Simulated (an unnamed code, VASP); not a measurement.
NaB3Te in VASP and in the unnamed code

```xyz
5
Lattice="4.1061 0.0000 0.0000 0.0000 4.1061 0.0000 0.0000 0.0000 4.1061" Properties=species:S:1:pos:R:3 pbc="T T T"
Na    0.0000    0.0000    0.0000
B     0.0000    2.0531    2.0531
B     2.0531    0.0000    2.0531
B     2.0531    2.0531    0.0000
Te    2.0531    2.0531    2.0531
```

Alike in both runs: task relaxation of cell and atoms; functional PBE; k mesh 4 × 4 × 4; occupations gaussian, width 0.1 eV; no spin polarisation.

|  | VASP | unnamed code |
| --- | --- | --- |
| version | VASP 6.6.1 | unnamed code |
| potentials or method | VASP PAW PBE potentials, release 64 (Na_pv, B, Te) | scalar-relativistic, plane waves, PAW |
| plane-wave cutoff (eV) | 600 | 420 |
| valence electrons in the cell | 22 | 34 |

```tsv
	VASP	unnamed code	unnamed code less VASP
gap on the k mesh at the Fermi level, each at its own relaxed structure (eV)	none	none	-
relaxed volume (Å³/atom)	20.10	20.26	+0.159
relaxed cell length with the largest relative difference (Å)	4.649	4.662	+0.0122
energy change over the relaxation (meV/atom)	-477	-462	+14.9
```

A gap of «none» marks a metal or a gap that the smearing closes. The two sets of potentials don't hold the same shells in valence.

Caveats: the k mesh is coarse (spacing up to 0.38 Å⁻¹), so the values aren't converged; the volume moved by over 15 % (VASP). The runs have no spin-orbit coupling, so splittings on Te are missing.

How long it took:

- unnamed code: 13 s of wall time on 1 thread of an Arm Neoverse V1, started by `dft run input.yaml --threads 1 --pin off --max-ram 2560MiB --backend cpu --events-out ev --progress --plain --runs-dir out`.

Each time is that of a single run on a shared host, so it is rough. The unnamed code's time covers its whole relaxation, of 8 steps. The unnamed code was a development build. These times show the scale of the cost.
